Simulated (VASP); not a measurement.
Method: PBE GGA, VASP's PBE PAW potentials (set 64) (plane waves; VASP).

The input files of a VASP run:

### KPOINTS
```
Automatic
0
G
1 1 1
0 0 0
```

POSCAR:
```
LiZn35O35
1
    4.9323206951    -8.5430314022     0.0000000000
    4.9323206951     8.5430314022     0.0000000000
    0.0000000000     0.0000000000    10.5847754187
Zn O Li
35 35 1
Direct
  0.2222220000   0.1111110000   0.2500000000
  0.1111110000   0.2222220000   0.0000000000
  0.2222220000   0.1111110000   0.7500000000
  0.1148620000   0.2203350000   0.5005650000
  0.2210200000   0.4465620000   0.2481420000
  0.1111110000   0.5555560000   0.0000000000
  0.2222220000   0.4444440000   0.7500000000
  0.1123420000   0.5574720000   0.4986710000
  0.2222220000   0.7777780000   0.2500000000
  0.1111110000   0.8888890000   0.0000000000
  0.2222220000   0.7777780000   0.7500000000
  0.1111110000   0.8888890000   0.5000000000
  0.5555560000   0.1111110000   0.2500000000
  0.4444440000   0.2222220000   0.0000000000
  0.5555560000   0.1111110000   0.7500000000
  0.4444440000   0.2222220000   0.5000000000
  0.5555560000   0.4444440000   0.2500000000
  0.4444440000   0.5555560000   0.0000000000
  0.5555560000   0.4444440000   0.7500000000
  0.5555560000   0.7777780000   0.2500000000
  0.4444440000   0.8888890000   0.0000000000
  0.5555560000   0.7777780000   0.7500000000
  0.4444440000   0.8888890000   0.5000000000
  0.8888890000   0.1111110000   0.2500000000
  0.7777780000   0.2222220000   0.0000000000
  0.8888890000   0.1111110000   0.7500000000
  0.7777780000   0.2222220000   0.5000000000
  0.8888890000   0.4444440000   0.2500000000
  0.7777780000   0.5555560000   0.0000000000
  0.8888890000   0.4444440000   0.7500000000
  0.7777780000   0.5555560000   0.5000000000
  0.8888890000   0.7777780000   0.2500000000
  0.7777780000   0.8888890000   0.0000000000
  0.8888890000   0.7777780000   0.7500000000
  0.7777780000   0.8888890000   0.5000000000
  0.2222220000   0.1111110000   0.4410000000
  0.1111110000   0.2222220000   0.1910000000
  0.2222220000   0.1111110000   0.9410000000
  0.1111110000   0.2222220000   0.6910000000
  0.1111110000   0.5555560000   0.1910000000
  0.2222220000   0.4444440000   0.9410000000
  0.1111110000   0.5555560000   0.6910000000
  0.2222220000   0.7777780000   0.4410000000
  0.1111110000   0.8888890000   0.1910000000
  0.2222220000   0.7777780000   0.9410000000
  0.1111110000   0.8888890000   0.6910000000
  0.5555560000   0.1111110000   0.4410000000
  0.4444440000   0.2222220000   0.1910000000
  0.5555560000   0.1111110000   0.9410000000
  0.4444440000   0.2222220000   0.6910000000
  0.5555560000   0.4444440000   0.4410000000
  0.4444440000   0.5555560000   0.1910000000
  0.5555560000   0.4444440000   0.9410000000
  0.4444440000   0.5555560000   0.6910000000
  0.5555560000   0.7777780000   0.4410000000
  0.4444440000   0.8888890000   0.1910000000
  0.5555560000   0.7777780000   0.9410000000
  0.4444440000   0.8888890000   0.6910000000
  0.8888890000   0.1111110000   0.4410000000
  0.7777780000   0.2222220000   0.1910000000
  0.8888890000   0.1111110000   0.9410000000
  0.7777780000   0.2222220000   0.6910000000
  0.8888890000   0.4444440000   0.4410000000
  0.7777780000   0.5555560000   0.1910000000
  0.8888890000   0.4444440000   0.9410000000
  0.7777780000   0.5555560000   0.6910000000
  0.8888890000   0.7777780000   0.4410000000
  0.7777780000   0.8888890000   0.1910000000
  0.8888890000   0.7777780000   0.9410000000
  0.7777780000   0.8888890000   0.6910000000
  0.4471300000   0.5616480000   0.4998570000
```

**INCAR**
```
! general
SYSTEM =LiZn35O35
PREC   =Normal
ENCUT  =400
LREAL  =Auto   ! projection in real space or not
LASPH  =.TRUE.   ! aspherical one-centre terms
ISYM   =0
NELECT =632.0

! electronic loop
EDIFF  =1E-5   ! SCF stop (eV)
NELM   =100
NELMIN =4
ALGO   =Fast   ! Davidson, then RMM-DIIS
LMAXMIX=4   ! l cut-off of mixed one-centre charges

! smearing
ISMEAR =0
SIGMA  =0.05

! functional
GGA    =PE   ! PBE

! spin
ISPIN  =2   ! spin-polarised
MAGMOM =71*0.0282
NUPDOWN=2

! ions
IBRION =2
NSW    =70   ! most ionic steps
ISIF   =2
EDIFFG =-0.03

! output
LWAVE  =.TRUE.
LCHARG =.FALSE.
LORBIT =10
```

POTCAR, in this order: Zn O Li (PBE.64 set). Program: vasp_gam.

The resulting files:

File OSZICAR:
```
...
RMM:   5    -0.310909797872E+03    0.15462E-03   -0.10615E-03  1520   0.749E-02    0.653E-02
RMM:   6    -0.310909822048E+03   -0.24175E-04   -0.35758E-04  1521   0.331E-02    0.369E-02
RMM:   7    -0.310909813425E+03    0.86227E-05   -0.72222E-05  1193   0.167E-02
   5 F= -.31090981E+03 E0= -.31090981E+03  d E =-.560855E-01  mag=     2.0000
       N       E                     dE             d eps       ncg     rms          rms(c)
DAV:   1    -0.310919091263E+03   -0.92692E-02   -0.59602E+00  1568   0.463E+00    0.469E-01
RMM:   2    -0.310932883709E+03   -0.13792E-01   -0.15199E-01  1520   0.784E-01    0.290E-01
RMM:   3    -0.310933662115E+03   -0.77841E-03   -0.18682E-02  1520   0.293E-01    0.156E-01
RMM:   4    -0.310933536248E+03    0.12587E-03   -0.22459E-03  1545   0.110E-01    0.111E-01
RMM:   5    -0.310933431734E+03    0.10451E-03   -0.59880E-04  1519   0.549E-02    0.445E-02
RMM:   6    -0.310933443835E+03   -0.12100E-04   -0.21475E-04  1479   0.252E-02    0.261E-02
RMM:   7    -0.310933438713E+03    0.51213E-05   -0.42542E-05  1066   0.127E-02
   6 F= -.31093344E+03 E0= -.31093344E+03  d E =-.236253E-01  mag=     2.0000
       N       E                     dE             d eps       ncg     rms          rms(c)
DAV:   1    -0.310927216908E+03    0.62269E-02   -0.58031E+00  1552   0.457E+00    0.460E-01
RMM:   2    -0.310940681788E+03   -0.13465E-01   -0.14834E-01  1520   0.775E-01    0.284E-01
RMM:   3    -0.310941434418E+03   -0.75263E-03   -0.18219E-02  1520   0.290E-01    0.155E-01
RMM:   4    -0.310941309598E+03    0.12482E-03   -0.22093E-03  1544   0.110E-01    0.109E-01
RMM:   5    -0.310941206108E+03    0.10349E-03   -0.59210E-04  1520   0.547E-02    0.439E-02
RMM:   6    -0.310941218394E+03   -0.12286E-04   -0.21472E-04  1474   0.251E-02    0.259E-02
RMM:   7    -0.310941213265E+03    0.51292E-05   -0.42546E-05  1063   0.126E-02
   7 F= -.31094121E+03 E0= -.31094121E+03  d E =-.313998E-01  mag=     2.0000
       N       E                     dE             d eps       ncg     rms          rms(c)
DAV:   1    -0.310941991678E+03   -0.77328E-03   -0.38959E+00  1568   0.383E+00    0.373E-01
RMM:   2    -0.310950020995E+03   -0.80293E-02   -0.88473E-02  1520   0.634E-01    0.255E-01
RMM:   3    -0.310950463389E+03   -0.44239E-03   -0.10987E-02  1520   0.234E-01    0.128E-01
RMM:   4    -0.310950404726E+03    0.58663E-04   -0.13345E-03  1539   0.897E-02    0.939E-02
RMM:   5    -0.310950350339E+03    0.54387E-04   -0.36448E-04  1521   0.448E-02    0.382E-02
RMM:   6    -0.310950357240E+03   -0.69005E-05   -0.12608E-04  1434   0.197E-02    0.206E-02
RMM:   7    -0.310950354288E+03    0.29518E-05   -0.24788E-05  1003   0.999E-03
   8 F= -.31095035E+03 E0= -.31095035E+03  d E =-.914102E-02  mag=     2.0000
       N       E                     dE             d eps       ncg     rms          rms(c)
DAV:   1    -0.310950025417E+03    0.33182E-03   -0.51876E-01  1664   0.140E+00    0.134E-01
RMM:   2    -0.310951112754E+03   -0.10873E-02   -0.11941E-02  1520   0.234E-01    0.922E-02
RMM:   3    -0.310951171307E+03   -0.58554E-04   -0.14853E-03  1520   0.863E-02    0.485E-02
RMM:   4    -0.310951162119E+03    0.91885E-05   -0.18542E-04  1523   0.335E-02    0.347E-02
RMM:   5    -0.310951154310E+03    0.78088E-05   -0.51993E-05  1264   0.170E-02
   9 F= -.31095115E+03 E0= -.31095115E+03  d E =-.994105E-02  mag=     2.0000
       N       E                     dE             d eps       ncg     rms          rms(c)
DAV:   1    -0.310951418729E+03   -0.25661E-03   -0.24393E+00  1584   0.295E+00    0.251E-01
RMM:   2    -0.310955437082E+03   -0.40184E-02   -0.44801E-02  1520   0.423E-01    0.140E-01
RMM:   3    -0.310955682004E+03   -0.24492E-03   -0.56387E-03  1520   0.157E-01    0.764E-02
RMM:   4    -0.310955658883E+03    0.23121E-04   -0.63484E-04  1527   0.574E-02    0.519E-02
RMM:   5    -0.310955638232E+03    0.20651E-04   -0.17581E-04  1483   0.302E-02    0.193E-02
RMM:   6    -0.310955642696E+03   -0.44641E-05   -0.54623E-05  1168   0.131E-02
  10 F= -.31095564E+03 E0= -.31095564E+03  d E =-.448839E-02  mag=     2.0000
       N       E                     dE             d eps       ncg     rms          rms(c)
DAV:   1    -0.310949795654E+03    0.58426E-02   -0.40465E+00  1552   0.381E+00    0.325E-01
RMM:   2    -0.310956530253E+03   -0.67346E-02   -0.75038E-02  1520   0.547E-01    0.184E-01
RMM:   3    -0.310956940447E+03   -0.41019E-03   -0.94436E-03  1520   0.203E-01    0.101E-01
RMM:   4    -0.310956901118E+03    0.39330E-04   -0.10788E-03  1527   0.753E-02    0.692E-02
RMM:   5    -0.310956865211E+03    0.35907E-04   -0.30312E-04  1515   0.395E-02    0.254E-02
RMM:   6    -0.310956872975E+03   -0.77647E-05   -0.95278E-05  1352   0.172E-02
  11 F= -.31095687E+03 E0= -.31095687E+03  d E =-.571867E-02  mag=     2.0000
       N       E                     dE             d eps       ncg     rms          rms(c)
DAV:   1    -0.310955532852E+03    0.13324E-02   -0.23061E+00  1584   0.289E+00    0.224E-01
RMM:   2    -0.310959114011E+03   -0.35812E-02   -0.39239E-02  1520   0.397E-01    0.118E-01
RMM:   3    -0.310959329711E+03   -0.21570E-03   -0.48659E-03  1520   0.149E-01    0.677E-02
RMM:   4    -0.310959314293E+03    0.15417E-04   -0.53678E-04  1534   0.531E-02    0.520E-02
RMM:   5    -0.310959290923E+03    0.23371E-04   -0.15449E-04  1458   0.275E-02    0.151E-02
RMM:   6    -0.310959295028E+03   -0.41050E-05   -0.46403E-05  1114   0.123E-02
  12 F= -.31095930E+03 E0= -.31095930E+03  d E =-.242205E-02  mag=     2.0000
       N       E                     dE             d eps       ncg     rms          rms(c)
DAV:   1    -0.310956511152E+03    0.27798E-02   -0.21253E+00  1600   0.278E+00    0.216E-01
RMM:   2    -0.310959813867E+03   -0.33027E-02   -0.36182E-02  1520   0.381E-01    0.115E-01
RMM:   3    -0.310960011567E+03   -0.19770E-03   -0.44829E-03  1520   0.143E-01    0.656E-02
RMM:   4    -0.310959996502E+03    0.15065E-04   -0.49484E-04  1534   0.511E-02    0.504E-02
RMM:   5    -0.310959975099E+03    0.21402E-04   -0.14267E-04  1450   0.265E-02    0.147E-02
RMM:   6    -0.310959978842E+03   -0.37421E-05   -0.42317E-05  1087   0.118E-02
  13 F= -.31095998E+03 E0= -.31095998E+03  d E =-.310587E-02  mag=     2.0000
       N       E                     dE             d eps       ncg     rms          rms(c)
DAV:   1    -0.310960352285E+03   -0.37719E-03   -0.88440E-01  1616   0.180E+00    0.147E-01
RMM:   2    -0.310961594720E+03   -0.12424E-02   -0.13680E-02  1520   0.249E-01    0.101E-01
RMM:   3    -0.310961663178E+03   -0.68458E-04   -0.16692E-03  1520   0.897E-02    0.516E-02
RMM:   4    -0.310961652296E+03    0.10881E-04   -0.19801E-04  1507   0.333E-02    0.378E-02
RMM:   5    -0.310961644648E+03    0.76479E-05   -0.60640E-05  1309   0.177E-02
  14 F= -.31096164E+03 E0= -.31096164E+03  d E =-.166581E-02  mag=     2.0000
       N       E                     dE             d eps       ncg     rms          rms(c)
DAV:   1    -0.310961378856E+03    0.27344E-03   -0.35649E-01  1632   0.115E+00    0.967E-02
RMM:   2    -0.310961878204E+03   -0.49935E-03   -0.55117E-03  1520   0.158E-01    0.668E-02
RMM:   3    -0.310961907877E+03   -0.29673E-04   -0.68124E-04  1520   0.572E-02    0.331E-02
RMM:   4    -0.310961904832E+03    0.30446E-05   -0.83741E-05  1421   0.216E-02
  15 F= -.31096190E+03 E0= -.31096190E+03  d E =-.192599E-02  mag=     2.0000
       N       E                     dE             d eps       ncg     rms          rms(c)
DAV:   1    -0.310961310478E+03    0.59740E-03   -0.81799E-01  1560   0.175E+00    0.145E-01
RMM:   2    -0.310962755497E+03   -0.14450E-02   -0.15751E-02  1520   0.260E-01    0.855E-02
RMM:   3    -0.310962835164E+03   -0.79667E-04   -0.19543E-03  1520   0.983E-02    0.465E-02
RMM:   4    -0.310962828943E+03    0.62210E-05   -0.22822E-04  1525   0.365E-02    0.348E-02
RMM:   5    -0.310962819412E+03    0.95306E-05   -0.57437E-05  1316   0.178E-02
  16 F= -.31096282E+03 E0= -.31096282E+03  d E =-.914580E-03  mag=     2.0000
```

File OUTCAR:
```
------------------------ aborting loop because EDIFF is reached ----------------------------------------
  FORCE on cell =-STRESS in cart. coord.  units (eV):
  Direction    XX          YY          ZZ          XY          YZ          ZX
  --------------------------------------------------------------------------------------
  Total      -12.4882268    -13.0350257    -16.6397076     -0.9064636     -0.5131633      0.8866446
  in kB      -22.4303685    -23.4124855    -29.8869310     -1.6281185     -0.9217034      1.5925212
  external PRESSURE =     -25.2432617 kB  Pullay stress =       0.0000000 kB
  volume of cell :      892.02
      direct lattice vectors                 reciprocal lattice vectors
     4.932320695 -8.543031402  0.000000000     0.101372159 -0.058527234  0.000000000
     4.932320695  8.543031402  0.000000000     0.101372159  0.058527234  0.000000000
     0.000000000  0.000000000 10.584775419     0.000000000  0.000000000  0.094475316
  FREE ENERGIE OF THE ION-ELECTRON SYSTEM (eV)
  ---------------------------------------------------
  free  energy   TOTEN  =      -310.9628194124 eV

  energy  without entropy=     -310.9628194124  energy(sigma->0) =     -310.96281941

 total charge

# of ion       s       p       d       tot
------------------------------------------
    1        0.450   0.456   9.892  10.798
    2        0.450   0.455   9.890  10.795
    3        0.449   0.452   9.890  10.790
    4        0.480   0.420   9.850  10.750
    5        0.475   0.421   9.852  10.749
    6        0.450   0.454   9.890  10.795
    7        0.450   0.456   9.890  10.796
    8        0.480   0.420   9.850  10.750
    9        0.450   0.456   9.892  10.798
   10        0.450   0.453   9.891  10.794
   11        0.449   0.452   9.890  10.791
   12        0.448   0.450   9.887  10.786
   13        0.450   0.454   9.891  10.794
   14        0.451   0.454   9.891  10.795
   15        0.450   0.456   9.892  10.798
   16        0.450   0.457   9.892  10.798
   17        0.450   0.455   9.891  10.796
   18        0.448   0.449   9.888  10.786
   19        0.450   0.456   9.890  10.796
   20        0.450   0.455   9.891  10.796
   21        0.451   0.454   9.891  10.795
   22        0.450   0.456   9.891  10.797
   23        0.450   0.457   9.892  10.799
   24        0.450   0.457   9.892  10.799
   25        0.451   0.454   9.891  10.796
   26        0.449   0.453   9.890  10.792
   27        0.448   0.454   9.891  10.794
   28        0.450   0.457   9.892  10.800
   29        0.451   0.455   9.891  10.797
   30        0.449   0.453   9.890  10.792
   31        0.453   0.459   9.889  10.801
   32        0.451   0.455   9.891  10.797
   33        0.451   0.455   9.891  10.797
   34        0.451   0.455   9.891  10.797
   35        0.453   0.460   9.889  10.801
   36        1.578   3.447   0.000   5.025
   37        1.578   3.452   0.000   5.030
   38        1.577   3.457   0.000   5.033
   39        1.576   3.451   0.000   5.028
   40        1.578   3.452   0.000   5.030
   41        1.577   3.455   0.000   5.032
   42        1.576   3.451   0.000   5.028
   43        1.578   3.448   0.000   5.026
   44        1.577   3.457   0.000   5.034
   45        1.577   3.456   0.000   5.033
   46        1.577   3.457   0.000   5.034
   47        1.577   3.455   0.000   5.032
   48        1.577   3.458   0.000   5.035
   49        1.577   3.458   0.000   5.035
   50        1.576   3.460   0.000   5.036
   51        1.575   3.467   0.000   5.043
   52        1.576   3.451   0.000   5.027
   53        1.577   3.457   0.000   5.034
   54        1.573   3.472   0.000   5.045
   55        1.575   3.467   0.000   5.042
   56        1.577   3.458   0.000   5.035
   57        1.577   3.457   0.000   5.034
   58        1.576   3.460   0.000   5.036
   59        1.579   3.452   0.000   5.031
   60        1.576   3.460   0.000   5.036
   61        1.577   3.456   0.000   5.033
   62        1.576   3.459   0.000   5.035
   63        1.579   3.452   0.000   5.030
   64        1.577   3.457   0.000   5.034
   65        1.577   3.456   0.000   5.034
   66        1.577   3.457   0.000   5.033
   67        1.576   3.456   0.000   5.032
   68        1.577   3.457   0.000   5.034
   69        1.577   3.458   0.000   5.036
   70        1.577   3.457   0.000   5.033
   71        0.113   0.227   0.000   0.341
--------------------------------------------------
tot         71.138 137.024 346.053 554.215

 magnetization (x)

# of ion       s       p       d       tot
------------------------------------------
    1        0.009  -0.000  -0.000   0.008
    2        0.009   0.002   0.002   0.013
    3        0.010   0.001  -0.000   0.010
    4        0.029   0.038   0.007   0.074
    5        0.023   0.036   0.009   0.068
    6        0.009   0.002   0.002   0.013
    7        0.007  -0.000   0.001   0.008
    8        0.029   0.038   0.007   0.075
    9        0.009  -0.000  -0.000   0.008
   10        0.011   0.001  -0.001   0.011
...
```
(Selected blocks of OUTCAR.)

### CONTCAR
```
LiZn35O35
   1.00000000000000
     4.9323206950999996   -8.5430314022000005    0.0000000000000000
     4.9323206950999996    8.5430314022000005    0.0000000000000000
     0.0000000000000000    0.0000000000000000   10.5847754186999996
  Zn              O               Li
    35    35     1
Direct
     0.2237039749927253    0.1111343787847164    0.2500437496382759
     0.1113957564689066    0.2227682404803969    0.0002503172933936
     0.2230532193933234    0.1117573195456634    0.7504785650653830
     0.1061991714726040    0.2179946198554318    0.4995794572030968
     0.2180248316901871    0.4425190291508833    0.2495081711985027
     0.1112304355087068    0.5553096953181935    0.0001558241264278
     0.2286154462665740    0.4477451407932765    0.7483201124556697
     0.1063295550206918    0.5549334973511738    0.4994026180345342
     0.2236042579662779    0.7792516673245405    0.2500019922812177
     0.1110055486523133    0.8888571776607221    0.0003122463464970
     0.2230443580457015    0.7779401897921890    0.7503475175793898
     0.1116357143087269    0.8892034339049991    0.5011977016850808
     0.5547299213153171    0.1107656556633930    0.2507584633925993
     0.4449822093598415    0.2230310124303805    0.0002438902019557
     0.5554801026182324    0.1110933034840086    0.7508302055361011
     0.4468122162434149    0.2269990372282716    0.5014236092135729
     0.5541033288322503    0.4443868513508439    0.2550612127120332
     0.4439764841592431    0.5553808062020178    0.0015528113761934
     0.5540776207588362    0.4462490568865457    0.7492510542148934
     0.5542041611840739    0.7767246055541759    0.2550209972319584
     0.4448883394973885    0.8886375327401262    0.0001959120242213
     0.5540873329554903    0.7746778713048438    0.7492367961735102
     0.4467378951932806    0.8865753538481340    0.5014170420707024
     0.8856560318788684    0.1085664315932935    0.2494160758454920
     0.7774863422569614    0.2221091774912427    0.0003094658151647
     0.8889399071745092    0.1112725767681680    0.7508023815344911
     0.7740032563289591    0.2204632584333521    0.5009711642579601
     0.8853574071704793    0.4438787297721876    0.2493832464415993
     0.7766526339769498    0.5555152810810526    0.9999238581285940
     0.8888978332503819    0.4444140142423849    0.7507841948741162
     0.7750145345164039    0.5551705981546811    0.5005636088269216
     0.8882478862363347    0.7775760776509657    0.2505029361592940
     0.7767450746738885    0.8879869086574503    0.0000120055549682
     0.8887684761380643    0.7777617345970839    0.7506760850982993
     0.7749382243981395    0.8867483364620914    0.5005457094816924
     0.2216127649287022    0.1134102502492685    0.4402317851380897
     0.1103354932770770    0.2221711657712228    0.1920988125424037
     0.2216608276106722    0.1114564912801284    0.9400556927238534
     0.1120737502390093    0.2241380476856268    0.6868047219110541
     0.1100874759887807    0.5548924771415046    0.1920382355273936
     0.2216651847379701    0.4442123223016467    0.9397078947923078
     0.1119983369334949    0.5546748261881438    0.6867113558484479
     0.2216345649773752    0.7750054122544365    0.4401976828105129
     0.1113761823834945    0.8890761007029641    0.1905237419181409
     0.2215837937647293    0.7768487696129556    0.9399191514398557
     0.1118142497311114    0.8892759087950997    0.6900424210789554
     0.5529334090344791    0.1098726035941529    0.4402385379555736
     0.4444808385276675    0.2228557204349399    0.1898956857187871
     0.5555402287310585    0.1111191993014385    0.9403041879565630
     0.4446153798737076    0.2222414577480792    0.6909328948417615
     0.5563696240783945    0.4450504684318504    0.4412913823352715
     0.4387177589776082    0.5528303748441712    0.1934878165841243
     0.5548890215480201    0.4449564973993185    0.9401355782720947
     0.4457779512685358    0.5563391453181048    0.6881838083493323
     0.5563704256182285    0.7781860673936994    0.4412104693224496
     0.4444131393694065    0.8884989390322313    0.1898196531376818
     0.5549687217497197    0.7767231948723707    0.9401356534775436
     0.4445950059945786    0.8891593038048796    0.6908591663014667
     0.8880175807672036    0.1116747213526400    0.4392569611863607
     0.7774521619476598    0.2221438901885116    0.1900776400879913
     0.8896928317112941    0.1113870612114921    0.9402804880610826
     0.7783966546800934    0.2225932775297934    0.6899236721347985
     0.8880695177118113    0.4432408293027327    0.4392224575319613
     0.7759881318996144    0.5555606914431718    0.1896794862492453
     0.8895313256418586    0.4449865722228956    0.9402283411756082
     0.7788976859480553    0.5557392967750473    0.6901808530432734
     0.8905492726431772    0.7787432281810593    0.4400331576328868
     0.7761393411641522    0.8874700366345045    0.1897123877009324
     0.8891652075465707    0.7779685697610743    0.9400595885809675
     0.7789058967505189    0.8899850982199461    0.6901876411907423
     0.4812947723401213    0.5739083814600062    0.5100849963667725
```

At this cut-off the stress carries a Pulay error, which pulls relaxed volumes low. The cell is charged, with a uniform compensating background. The supercell is sampled at Γ alone, which is coarse: total energies, pressure and levels can be off, energies of defects by several tenths of an eV.

The cell is a supercell with a defect, built from ZnO (wurtzite): Li_Zn-vac_O, charge -1. NUPDOWN = 2 holds it in a triplet, which isn't the ground state: the highest filled spin-up level (2.37 eV) lies above the lowest empty spin-down level (1.22 eV). The energy and the relaxed positions belong to this forced spin state.
